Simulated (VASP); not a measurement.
VASP runs on GaAs (space group F-43m) share one base input (PBE GGA, plane waves, VASP's PBE PAW potentials (set 64)) and change the settings named in each case.

KPOINTS:
```
K-points
0
gamma
  7 7 7
```

### INCAR
```
SYSTEM = GaAs
PREC = Accurate
ENCUT = 300
EDIFF = 1E-6
NELM = 100
ALGO = Normal
LREAL = .FALSE.
LASPH = .TRUE.
ISMEAR = 0
SIGMA = 0.2
GGA = PE
LMAXMIX = 4
LWAVE = .FALSE.
LCHARG = .FALSE.
ISIF = 2
```

File POSCAR:
```
GaAs
5.8692080
  0.0000000000   0.5000000000   0.5000000000
  0.5000000000   0.0000000000   0.5000000000
  0.5000000000   0.5000000000   0.0000000000
Ga As
1 1
Cart
  0.0000000000   0.0000000000   0.0000000000
  0.2500000000   0.2500000000   0.2500000000
```

POTCAR, in this order: Ga_d As (PBE.64 set). Program: vasp_std.

Problem. The input is changed, and against the base run the energy per atom (σ→0) rises by 0.024 eV/atom; the pressure goes up by 0.22 GPa. What was changed between the two runs?
A) GGA removed, POTCAR Ga_d As (LDA.64 set)
B) GGA_COMPAT = .FALSE., LNONCOLLINEAR = .TRUE., LSORBIT = .TRUE., MAGMOM = 0.0 0.0 0.0 0.0 0.0 0.0, program vasp_ncl
C) KPOINTS 5×5×5 Γ-centred mesh

Solution. C, KPOINTS 5×5×5 Γ-centred mesh

At this cut-off the stress carries a Pulay error, which pulls relaxed volumes low.

The structure comes from a computed database's GaAs entry; how it stands against other phases isn't given here. The cell was not relaxed at this level, and it may have been scaled.
